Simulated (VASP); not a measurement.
Method: r2SCAN meta-GGA, VASP's PBE PAW potentials (set 64) (plane waves; VASP 6.6.1).

Input for VASP

INCAR:
```
NELM=100   ! most electronic steps
LWAVE=.FALSE.
LORBIT=11
LMAXMIX=4   ! l cut-off of mixed one-centre charges
METAGGA=R2SCAN
ENCUT=400
EDIFF=1E-6   ! SCF stop (eV)
SYSTEM=Nb(110) slab
LASPH=.TRUE.   ! aspherical one-centre terms
LVHAR=.TRUE.
LREAL=.FALSE.   ! projection in real space or not
LDIPOL=.TRUE.
SIGMA=0.1
LMIXTAU=.TRUE.
PREC=Normal
ALGO=Normal
DIPOL=0.5 0.5 0.5
ISMEAR=1   ! Methfessel-Paxton
NELMIN=4
IDIPOL=3
LCHARG=.FALSE.
```

KPOINTS:
```
kpoints
0
G
  10 10 1
0 0 0
```

### POSCAR
```
Nb(110) slab
1
    2.8612210825     0.0000000000     0.0000000000
   -0.9537403608     2.6975852317     0.0000000000
    0.0000000000     0.0000000000    24.3622240053
Nb
4
Direct
  0.7500000000   0.2500000000   0.3605883196
  0.2500000000   0.7500000000   0.4507129163
  0.7500000000   0.2500000000   0.5492870837
  0.2500000000   0.7500000000   0.6394116804
```

POTCAR, in this order: Nb_sv (PBE.64 set). Program: vasp_std. Read from the step before: WAVECAR.

The resulting files:

File OUTCAR:
```
 ion  position               nearest neighbor table
   1  0.750  0.250  0.361-   2 2.75   2 2.75
   2  0.250  0.750  0.451-   1 2.75   1 2.75   3 2.91   3 2.91
   3  0.750  0.250  0.549-   4 2.75   4 2.75   2 2.91   2 2.91
   4  0.250  0.750  0.639-   3 2.75   3 2.75
  LATTYP: Found a base centered orthorhombic cell.
 ALAT       =     3.3038536266
 B/A-ratio  =     1.4142135405
 C/A-ratio  =     7.3738811578
 Subroutine PRICEL returns:
 Original cell was already a primitive cell.
 Subroutine GETGRP returns: Found  8 space group operations
The static configuration has the point symmetry C_2h.
 The point group associated with its full space group is D_2h.
The dynamic configuration has the point symmetry C_2h.
 Subroutine INISYM returns: Found  8 space group operations
 Subroutine IBZKPT returns following result:
 Found     31 irreducible k-points:

 Following reciprocal coordinates:
            Coordinates               Weight
  0.000000  0.000000  0.000000      1.000000
  0.100000  0.000000  0.000000      4.000000
  0.200000  0.000000  0.000000      4.000000
  0.300000  0.000000  0.000000      4.000000
  0.400000 -0.000000  0.000000      4.000000
  0.500000  0.000000  0.000000      2.000000
  0.100000  0.100000  0.000000      2.000000
  0.200000  0.100000  0.000000      4.000000
  0.300000  0.100000  0.000000      4.000000
  0.400000  0.100000  0.000000      4.000000
  0.500000  0.100000  0.000000      4.000000
 -0.400000  0.100000  0.000000      4.000000
 -0.300000  0.100000  0.000000      4.000000
 -0.200000  0.100000  0.000000      4.000000
 -0.100000  0.100000  0.000000      2.000000
  0.200000  0.200000  0.000000      2.000000
  0.300000  0.200000  0.000000      4.000000
  0.400000  0.200000  0.000000      4.000000
  0.500000  0.200000  0.000000      4.000000
...
```

OSZICAR:
```
       N       E                     dE             d eps       ncg     rms          rms(c)
DAV:   1    -0.972443684714E+02   -0.97244E+02   -0.40774E-05  1957   0.614E-02    0.175E-03
DAV:   2    -0.972443495902E+02    0.18881E-04   -0.84291E-06  2102   0.313E-02    0.108E-03
DAV:   3    -0.972443479810E+02    0.16092E-05   -0.21950E-06  1700   0.163E-02    0.997E-04
DAV:   4    -0.972443626063E+02   -0.14625E-04   -0.56942E-06  1830   0.273E-02    0.629E-04
DAV:   5    -0.972443480605E+02    0.14546E-04   -0.58861E-06  1778   0.266E-02    0.385E-04
DAV:   6    -0.972443506118E+02   -0.25513E-05   -0.11638E-06  1304   0.114E-02    0.234E-04
DAV:   7    -0.972443532202E+02   -0.26085E-05   -0.27373E-07  1194   0.592E-03    0.174E-04
DAV:   8    -0.972443472631E+02    0.59571E-05   -0.55706E-07  1218   0.830E-03    0.206E-04
DAV:   9    -0.972443463167E+02    0.94646E-06   -0.64124E-07  1226   0.968E-03
   1 F= -.97244346E+02 E0= -.97243744E+02  d E =-.180844E-02
```

File OUTCAR:
```
------------------------ aborting loop because EDIFF is reached ----------------------------------------
  FORCE on cell =-STRESS in cart. coord.  units (eV):
  Direction    XX          YY          ZZ          XY          YZ          ZX
  --------------------------------------------------------------------------------------
  Total       -2.5662345     -2.3210302     -0.6643274      0.3467716     -0.0000000      0.0000000
  in kB      -21.8657011    -19.7764279     -5.6604272      2.9546811     -0.0000000      0.0000000
  external PRESSURE =     -15.7675187 kB  Pullay stress =       0.0000000 kB
  volume of cell :      188.04
      direct lattice vectors                 reciprocal lattice vectors
     2.861221083  0.000000000  0.000000000     0.349501129  0.123567304  0.000000000
    -0.953740361  2.697585232  0.000000000     0.000000000  0.370701911  0.000000000
     0.000000000  0.000000000 24.362224005     0.000000000  0.000000000  0.041047156
 POSITION                                       TOTAL-FORCE (eV/Angst)
 -----------------------------------------------------------------------------------
      1.90748      0.67440      8.78473        -0.000000      0.000000     -0.013596
      0.00000      2.02319     10.98037        -0.000000     -0.000000      0.207127
      1.90748      0.67440     13.38185        -0.000000      0.000000     -0.207127
      0.00000      2.02319     15.57749         0.000000     -0.000000      0.013596
 -----------------------------------------------------------------------------------
    total drift:                                0.000000     -0.000000     -0.000000
  FREE ENERGIE OF THE ION-ELECTRON SYSTEM (eV)
  ---------------------------------------------------
  free  energy   TOTEN  =       -97.2443463167 eV

  energy  without entropy=      -97.2425378756  energy(sigma->0) =      -97.24374350

 total charge

# of ion       s       p       d       tot
------------------------------------------
    1        2.221   5.956   2.552  10.728
    2        2.222   6.011   2.487  10.719
    3        2.222   6.011   2.487  10.719
    4        2.221   5.956   2.552  10.728
--------------------------------------------------
tot          8.885  23.933  10.076  42.894
```
(Selected blocks of OUTCAR.)

This is a single-point run with the ions held fixed. Its electronic loop converged, but the slab is not fully relaxed: forces of up to 0.207 eV/Å remain on the inner layers.

The cell is a thin slab with vacuum, built from Nb (bcc): (110) face.
